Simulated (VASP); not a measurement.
# NiO with PBE + D3(BJ) + U: from relaxation to properties, part 8 of 10

What structure does NiO take at this level, and what are its properties? The start is a cell from a database of measured crystal structures.

VASP 6.6.1, plane waves and PAW; the level of theory is named at each step.

Still holding for the runs below: The magnetic order is the lowest of the few collinear ones that converged above; longer or canted patterns were not tried. The cell is doubled for it, so bands and modes from the zone boundary of the chemical cell fold onto Γ and the labels are those of the larger cell.

So far, gap on the k-mesh (eV): step 2 (magnetic order: ferromagnetic) 1.92; step 3 (magnetic order: antiferromagnetic, q = (0, 0, 1/2)) 3.16; step 4 (magnetic order: antiferromagnetic, q = (1/2, 1/2, 0)) 2.04; step 6 (full relaxation (PBE + D3(BJ) + U)) 3.17; step 7 (density, ELF and potential (PBE + D3(BJ) + U)) 3.17.

## (10) Vibrations at Γ (PBE + D3(BJ) + U)

Level of this step: PBE with D3(BJ), DFT+U (Ni d 5 eV), spin-polarised from an antiferromagnetic start; plane waves and PAW (Ni, O) (VASP).

Zone-centre modes test whether the atoms sit at a minimum within this cell. IBRION = 6 takes the force constants from differences of forces between displaced cells, so the forces must be tight.

File INCAR:

```
SYSTEM = NiO
PREC = Accurate
ENCUT = 520
EDIFF = 1E-08
NELM = 100
ISMEAR = 0
SIGMA = 0.05
LREAL = .FALSE.
ALGO = Normal
GGA = PE
IVDW = 12
NBANDS = 24
ISPIN = 2
MAGMOM = 1.688 -1.688 0 0
LDAU = .TRUE.
LDAUTYPE = 2
LDAUL = 2 -1
LDAUU = 5 0
LDAUJ = 0 0
LDAUPRINT = 1
LASPH = .TRUE.
LMAXMIX = 4
LORBIT = 11
LWAVE = .FALSE.
LCHARG = .FALSE.
KPAR = 4
IBRION = 6
NFREE = 2
POTIM = 0.015
ISIF = 2
NSW = 1
```

File POSCAR:

```
NiO
1.0
    0.0000000000      2.0829255300      2.0829255300
    2.0829255300      0.0000000000      2.0829255300
    4.1646130828      4.1646130828      0.0012379773
Ni O
2 2
Direct
    0.0000000000      0.0000000000      0.0000000000
    0.0000000000      0.0000000000      0.5000000000
    0.5000000000      0.5000000000      0.2500000000
    0.5000000000      0.5000000000      0.7500000000
```

File KPOINTS:

```
Automatic mesh
0
Gamma
9 9 9
0 0 0
```

The projector-augmented-wave data sets are Ni and O (PBE family, release 64).

On the command line:

```
$ mpirun -np 4 vasp_std
```

Log:

```text
[... set-up lines as in an earlier step ...]
 entering main loop
       N       E                     dE             d eps       ncg     rms          rms(c)
DAV:   1     0.247062007129E+03    0.24706E+03   -0.15366E+04  8480   0.178E+03
DAV:   2     0.284377473007E+01   -0.24422E+03   -0.22122E+03  8768   0.361E+02
DAV:   3    -0.204046988754E+02   -0.23248E+02   -0.22486E+02  9496   0.129E+02
DAV:   4    -0.207926951434E+02   -0.38800E+00   -0.38764E+00  9040   0.170E+01
DAV:   5    -0.208014339523E+02   -0.87388E-02   -0.87386E-02 10040   0.246E+00    0.218E+01
DAV:   6    -0.195400533582E+02    0.12614E+01   -0.20196E+01 11760   0.103E+02    0.231E+01
DAV:   7    -0.205837650104E+02   -0.10437E+01   -0.43984E+00  9832   0.423E+01    0.116E+01
DAV:   8    -0.207653540250E+02   -0.18159E+00   -0.91921E-01 11360   0.184E+01    0.859E+00
DAV:   9    -0.208733052533E+02   -0.10795E+00   -0.14029E-01 10232   0.135E+01    0.145E+00
DAV:  10    -0.208701430182E+02    0.31622E-02   -0.67487E-02 12208   0.507E+00    0.423E-01
DAV:  11    -0.208725193459E+02   -0.23763E-02   -0.21601E-02  8296   0.148E+00    0.133E-01
DAV:  12    -0.208727601103E+02   -0.24076E-03   -0.35915E-04 10696   0.228E-01    0.754E-02
DAV:  13    -0.208728604585E+02   -0.10035E-03   -0.19064E-04 10408   0.404E-01    0.451E-02
DAV:  14    -0.208728764739E+02   -0.16015E-04   -0.66054E-05 10224   0.190E-01    0.119E-02
DAV:  15    -0.208728788946E+02   -0.24207E-05   -0.11310E-05  9248   0.369E-02    0.474E-03
DAV:  16    -0.208728793357E+02   -0.44106E-06   -0.59985E-07 12424   0.159E-02    0.294E-03
DAV:  17    -0.208728794755E+02   -0.13977E-06   -0.35703E-07 12136   0.145E-02    0.195E-03
DAV:  18    -0.208728794839E+02   -0.84015E-08   -0.12822E-07 11872   0.679E-03    0.565E-04
DAV:  19    -0.208728795080E+02   -0.24089E-07   -0.38677E-08  8824   0.242E-03    0.429E-04
DAV:  20    -0.208728795343E+02   -0.26369E-07   -0.40073E-09  4440   0.126E-03    0.170E-04
DAV:  21    -0.208728795383E+02   -0.40036E-08   -0.24504E-09  4352   0.463E-04
   1 F= -.21941583E+02 E0= -.21941583E+02  d E =-.323793E-17  mag=    -0.0000
 Found     2 degrees of freedom:
 Finite differences POTIM= 0.01500 DOF=   2
 bond charge predicted
       N       E                     dE             d eps       ncg     rms          rms(c)
DAV:   1    -0.208657078659E+02    0.71717E-02   -0.10226E+00 20216   0.572E+00    0.589E-01
DAV:   2    -0.208707497814E+02   -0.50419E-02   -0.92821E-03 20200   0.859E-01    0.308E-01
DAV:   3    -0.208716151219E+02   -0.86534E-03   -0.49693E-04 22848   0.218E-01    0.116E-01
DAV:   4    -0.208717551463E+02   -0.14002E-03   -0.15096E-04 21056   0.106E-01    0.468E-02
DAV:   5    -0.208717662060E+02   -0.11060E-04   -0.10674E-05 23144   0.503E-02    0.937E-03
DAV:   6    -0.208717666187E+02   -0.41277E-06   -0.89176E-06 20680   0.230E-02    0.506E-03
DAV:   7    -0.208717666246E+02   -0.58317E-08   -0.27000E-07 23944   0.710E-03    0.257E-03
DAV:   8    -0.208717666018E+02    0.22772E-07   -0.22501E-07 22528   0.474E-03    0.965E-04
DAV:   9    -0.208717665960E+02    0.57662E-08   -0.31287E-08 20488   0.260E-03
   2 F= -.21940470E+02 E0= -.21940470E+02  d E =-.553546E-17  mag=     0.0000
[...]
3 F= -.21940470E+02 E0= -.21940470E+02  d E =-.712951E-17  mag=     0.0000
[...]
4 F= -.21940638E+02 E0= -.21940638E+02  d E =-.412376E-15  mag=     0.0000
 Finite differences progress:
  Degree of freedom:   2/  2
  Displacement:        1/  2
  Total:               3/  4
 bond charge predicted
       N       E                     dE             d eps       ncg     rms          rms(c)
DAV:   1    -0.208667323634E+02    0.52005E-02   -0.34642E+00 19680   0.131E+01    0.518E-01
DAV:   2    -0.208720860107E+02   -0.53536E-02   -0.62315E-02 23528   0.285E+00    0.340E-01
DAV:   3    -0.208719879469E+02    0.98064E-04   -0.21859E-03 21048   0.889E-01    0.238E-01
DAV:   4    -0.208718771615E+02    0.11079E-03   -0.42533E-04 24608   0.261E-01    0.106E-01
DAV:   5    -0.208719012334E+02   -0.24072E-04   -0.16062E-04 27472   0.277E-01    0.276E-02
DAV:   6    -0.208719055844E+02   -0.43510E-05   -0.26030E-05 25992   0.707E-02    0.212E-02
DAV:   7    -0.208719120862E+02   -0.65018E-05   -0.44288E-06 29672   0.496E-02    0.143E-02
DAV:   8    -0.208719177299E+02   -0.56437E-05   -0.28158E-06 30640   0.439E-02    0.684E-03
DAV:   9    -0.208719210696E+02   -0.33397E-05   -0.11405E-06 33568   0.279E-02    0.562E-03
DAV:  10    -0.208719285417E+02   -0.74721E-05   -0.24899E-06 27896   0.767E-02    0.361E-03
DAV:  11    -0.208719317061E+02   -0.31644E-05   -0.37184E-06 31968   0.572E-02    0.207E-03
DAV:  12    -0.208719326229E+02   -0.91679E-06   -0.14491E-06 33440   0.310E-02    0.123E-03
DAV:  13    -0.208719328178E+02   -0.19489E-06   -0.29704E-07 30904   0.134E-02    0.701E-04
DAV:  14    -0.208719328700E+02   -0.52262E-07   -0.10012E-07 30480   0.769E-03    0.362E-04
DAV:  15    -0.208719328782E+02   -0.81886E-08   -0.16440E-08 18848   0.193E-03
   5 F= -.21940638E+02 E0= -.21940638E+02  d E =-.410431E-15  mag=    -0.0000
 Finite differences progress:
  Degree of freedom:   2/  2
  Displacement:        2/  2
  Total:               4/  4
```

Run time: 2.8 min. Hardware: 4 MPI ranks of Intel Xeon 6975P-C (Granite Rapids), shared host; peak memory 2.3 GiB.

From OUTCAR (step 10):

```text
   NELECT =      32.0000    total number of electrons

 Edisp (eV)   -1.06871

atom =   1  type =  1  l = 2

 onsite density matrix

spin component  1

  0.9803  0.0000  0.0000 -0.0000  0.0001
  0.0000  0.9801 -0.0000 -0.0000  0.0001
  0.0000 -0.0000  1.0245  0.0001 -0.0004
 -0.0000 -0.0000  0.0001  0.9803 -0.0000
  0.0001  0.0001 -0.0004 -0.0000  1.0249

spin component  2

  0.9779  0.0000 -0.0005 -0.0000 -0.0026
  0.0000  0.9777  0.0001 -0.0000 -0.0002
 -0.0005  0.0001  0.1773 -0.0025 -0.0012
 -0.0000 -0.0000 -0.0025  0.9779  0.0008
 -0.0026 -0.0002 -0.0012  0.0008  0.1786

 occupancies and eigenvectors

  o =  0.1766  v =  0.0000  0.0000  0.0000  0.0000  0.0000 -0.0022  0.0000 -0.8660 -0.0022 -0.5000      0.0000  0.0000  0.0000  0.0000  0.0000  0.0000  0.0000  0.0000  0.0000  0.0000
  o =  0.1793  v =  0.0000  0.0000  0.0000  0.0000  0.0000  0.0025  0.0002 -0.5000 -0.0025  0.8660      0.0000  0.0000  0.0000  0.0000  0.0000  0.0000  0.0000  0.0000  0.0000  0.0000
  o =  0.9777  v =  0.0000  0.0000  0.0000  0.0000  0.0000 -0.0312  0.9990  0.0000  0.0312 -0.0001      0.0000  0.0000  0.0000  0.0000  0.0000  0.0000  0.0000  0.0000  0.0000  0.0000
  o =  0.9779  v =  0.0000  0.0000  0.0000  0.0000  0.0000 -0.7071 -0.0000  0.0027 -0.7071  0.0015      0.0000  0.0000  0.0000  0.0000  0.0000  0.0000  0.0000  0.0000  0.0000  0.0000
  o =  0.9780  v =  0.0000  0.0000  0.0000  0.0000  0.0000  0.7064  0.0441  0.0017 -0.7064 -0.0030      0.0000  0.0000  0.0000  0.0000  0.0000  0.0000  0.0000  0.0000  0.0000  0.0000
  o =  0.9801  v =  0.0904 -0.9918 -0.0005 -0.0904  0.0008  0.0000  0.0000  0.0000  0.0000  0.0000      0.0000  0.0000  0.0000  0.0000  0.0000  0.0000  0.0000  0.0000  0.0000  0.0000
  o =  0.9803  v =  0.7071 -0.0000 -0.0020  0.7071 -0.0011  0.0000  0.0000  0.0000  0.0000  0.0000      0.0000  0.0000  0.0000  0.0000  0.0000  0.0000  0.0000  0.0000  0.0000  0.0000
  o =  0.9803  v =  0.7013  0.1279  0.0016 -0.7013 -0.0028  0.0000  0.0000  0.0000  0.0000  0.0000      0.0000  0.0000  0.0000  0.0000  0.0000  0.0000  0.0000  0.0000  0.0000  0.0000
  o =  1.0242  v =  0.0016 -0.0000  0.8660  0.0016  0.5000  0.0000  0.0000  0.0000  0.0000  0.0000      0.0000  0.0000  0.0000  0.0000  0.0000  0.0000  0.0000  0.0000  0.0000  0.0000
  o =  1.0252  v = -0.0022 -0.0014  0.5000  0.0022 -0.8660  0.0000  0.0000  0.0000  0.0000  0.0000      0.0000  0.0000  0.0000  0.0000  0.0000  0.0000  0.0000  0.0000  0.0000  0.0000

atom =   2  type =  1  l = 2

 onsite density matrix

spin component  1

  0.9776 -0.0000  0.0009 -0.0000  0.0026
 -0.0000  0.9778  0.0001  0.0000 -0.0002
  0.0009  0.0001  0.1778  0.0027  0.0011
 -0.0000  0.0000  0.0027  0.9776 -0.0005
  0.0026 -0.0002  0.0011 -0.0005  0.1765

spin component  2

  0.9800 -0.0000 -0.0001  0.0000 -0.0001
 -0.0000  0.9802 -0.0000  0.0000  0.0000
 -0.0001 -0.0000  1.0242 -0.0002  0.0004
  0.0000  0.0000 -0.0002  0.9800 -0.0001
 -0.0001  0.0000  0.0004 -0.0001  1.0237

 occupancies and eigenvectors

  o =  0.1758  v = -0.0022  0.0002 -0.5000  0.0022  0.8660  0.0000  0.0000  0.0000  0.0000  0.0000      0.0000  0.0000  0.0000  0.0000  0.0000  0.0000  0.0000  0.0000  0.0000  0.0000
  o =  0.1784  v =  0.0026  0.0000 -0.8660  0.0026 -0.5000  0.0000  0.0000  0.0000  0.0000  0.0000      0.0000  0.0000  0.0000  0.0000  0.0000  0.0000  0.0000  0.0000  0.0000  0.0000
  o =  0.9776  v =  0.7071 -0.0000  0.0032  0.7071  0.0018  0.0000  0.0000  0.0000  0.0000  0.0000      0.0000  0.0000  0.0000  0.0000  0.0000  0.0000  0.0000  0.0000  0.0000  0.0000
  o =  0.9776  v =  0.6779  0.2846 -0.0015 -0.6779  0.0025  0.0000  0.0000  0.0000  0.0000  0.0000      0.0000  0.0000  0.0000  0.0000  0.0000  0.0000  0.0000  0.0000  0.0000  0.0000
  o =  0.9778  v = -0.2013  0.9586  0.0006  0.2013 -0.0010  0.0000  0.0000  0.0000  0.0000  0.0000      0.0000  0.0000  0.0000  0.0000  0.0000  0.0000  0.0000  0.0000  0.0000  0.0000
[...]
4.164923  4.164923  2.083854    -0.501246    0.160927   -0.340319

   4 f  =   11.092758 THz    69.697853 2PiTHz  370.014573 cm-1    45.875940 meV
             X         Y         Z           dx          dy          dz
      0.000000  0.000000  0.000000     0.188887    0.188887   -0.188887
      2.082307  2.082307  0.000619     0.188887    0.188887   -0.188887
      2.082616  2.082616  2.083235    -0.361923   -0.361923    0.361923
      4.164923  4.164923  2.083854    -0.361923   -0.361923    0.361923

   5 f  =    9.968227 THz    62.632215 2PiTHz  332.504247 cm-1    41.225254 meV
             X         Y         Z           dx          dy          dz
      0.000000  0.000000  0.000000    -0.000000    0.000000    0.000000
      2.082307  2.082307  0.000619     0.000000    0.000000   -0.000000
      2.082616  2.082616  2.083235     0.014893   -0.507280   -0.492387
      4.164923  4.164923  2.083854    -0.014893    0.507280    0.492387

   6 f  =    9.968227 THz    62.632215 2PiTHz  332.504247 cm-1    41.225254 meV
             X         Y         Z           dx          dy          dz
      0.000000  0.000000  0.000000    -0.000000   -0.000000    0.000000
      2.082307  2.082307  0.000619     0.000000    0.000000   -0.000000
      2.082616  2.082616  2.083235     0.577158   -0.275681    0.301477
      4.164923  4.164923  2.083854    -0.577158    0.275681   -0.301477

   7 f  =    9.634293 THz    60.534050 2PiTHz  321.365431 cm-1    39.844217 meV
             X         Y         Z           dx          dy          dz
      0.000000  0.000000  0.000000    -0.408248   -0.408248    0.408248
      2.082307  2.082307  0.000619     0.408248    0.408248   -0.408248
      2.082616  2.082616  2.083235    -0.000000    0.000000    0.000000
      4.164923  4.164923  2.083854     0.000000   -0.000000   -0.000000

   8 f  =    5.934838 THz    37.289685 2PiTHz  197.964874 cm-1    24.544505 meV
             X         Y         Z           dx          dy          dz
      0.000000  0.000000  0.000000    -0.356245    0.571591    0.215345
      2.082307  2.082307  0.000619     0.356245   -0.571591   -0.215345
      2.082616  2.082616  2.083235     0.000000    0.000000    0.000000
      4.164923  4.164923  2.083854     0.000000   -0.000000    0.000000

   9 f  =    5.934838 THz    37.289685 2PiTHz  197.964874 cm-1    24.544505 meV
             X         Y         Z           dx          dy          dz
      0.000000  0.000000  0.000000     0.454338    0.081349    0.535686
      2.082307  2.082307  0.000619    -0.454338   -0.081349   -0.535686
      2.082616  2.082616  2.083235    -0.000000    0.000000    0.000000
      4.164923  4.164923  2.083854     0.000000   -0.000000    0.000000

  10 f/i=    0.001997 THz     0.012548 2PiTHz    0.066615 cm-1     0.008259 meV
             X         Y         Z           dx          dy          dz
      0.000000  0.000000  0.000000     0.252875    0.258949    0.511823
      2.082307  2.082307  0.000619     0.252875    0.258949    0.511823
      2.082616  2.082616  2.083235     0.131977    0.135147    0.267124
      4.164923  4.164923  2.083854     0.131977    0.135147    0.267124

  11 f/i=    0.001997 THz     0.012548 2PiTHz    0.066615 cm-1     0.008259 meV
             X         Y         Z           dx          dy          dz
      0.000000  0.000000  0.000000    -0.445005    0.441498   -0.003507
      2.082307  2.082307  0.000619    -0.445005    0.441498   -0.003507
      2.082616  2.082616  2.083235    -0.232251    0.230421   -0.001830
      4.164923  4.164923  2.083854    -0.232251    0.230421   -0.001830

  12 f/i=    0.002007 THz     0.012611 2PiTHz    0.066950 cm-1     0.008301 meV
             X         Y         Z           dx          dy          dz
      0.000000  0.000000  0.000000     0.361923    0.361923   -0.361923
      2.082307  2.082307  0.000619     0.361923    0.361923   -0.361923
      2.082616  2.082616  2.083235     0.188887    0.188887   -0.188887
      4.164923  4.164923  2.083854     0.188887    0.188887   -0.188887

 ELASTIC MODULI CONTR FROM IONIC RELAXATION (kBar)
 Direction    XX          YY          ZZ          XY          YZ          ZX
 --------------------------------------------------------------------------------
 XX           0.0000      0.0000      0.0000      0.0000      0.0000      0.0000
 YY           0.0000      0.0000      0.0000      0.0000      0.0000      0.0000
 ZZ           0.0000      0.0000      0.0000      0.0000      0.0000      0.0000
 XY           0.0000      0.0000      0.0000      0.0000      0.0000      0.0000
 YZ           0.0000      0.0000      0.0000      0.0000      0.0000      0.0000
 ZX           0.0000      0.0000      0.0000      0.0000      0.0000      0.0000
 --------------------------------------------------------------------------------

[... 10 parts as in an earlier step ...]

[... 13 further parts left out ...]
[key lines of the parts left out:]
E-fermi :   6.7708
```

The last energy, forces, stress and levels in OUTCAR belong to the last displaced cell, not to the cell of POSCAR.

This step gave:

| Item | Value |
| --- | --- |
| bands | 24 |
| irreducible k-points | 85 |
| pressure of the cell | 0.02841 GPa |
| largest force of the cell | 0 eV/Å |

Transverse limit, no LO-TO splitting. Modes at Γ, with each element's share of the kinetic energy:

```tsv
mode	frequency (cm⁻¹)	Ni %	O %
1	-0.1	79	21
2	-0.1	79	21
3	-0.1	79	21
4	198.0	100	0
5	198.0	100	0
6	321.4	100	0
7	332.5	0	100
8	332.5	0	100
9	370.0	21	79
10	381.1	21	79
11	381.1	21	79
12	540.0	0	100
```

Displacements in mode 5 (198.0 cm⁻¹), the largest set to 1:
```
Ni1 -0.62  1.00  0.38
Ni2  0.62 -1.00 -0.38
O3   0.00  0.00  0.00
O4   0.00  0.00  0.00
```

Displacements in mode 6 (321.4 cm⁻¹), the largest set to 1:
```
Ni1 -1.00 -1.00  1.00
Ni2  1.00  1.00 -1.00
O3   0.00  0.00  0.00
O4   0.00  0.00  0.00
```

The three acoustic modes lie within 0.1 cm⁻¹ of zero, and all others are real.

[end of part 8 of 10]

[Lines on the potential files, build, host, timing and source positions are cut from VASP's logs without a mark.]

[Logs are printed without paths, hosts, clocks, repeated set-up lines and the standing remarks that a program may print on its own settings, such as how far it seeks lower states.]

[Hosts, paths, dates, database ids (printed as entryN), source tags and the programs' standing remarks are cut or masked in the printed files.]

[A measured line is paired with the nearest computed mode of its activity, which favours agreement.]

[In band tables of VASP the shares of atoms and orbitals are scaled to a sum of 1 inside the atoms' spheres.]
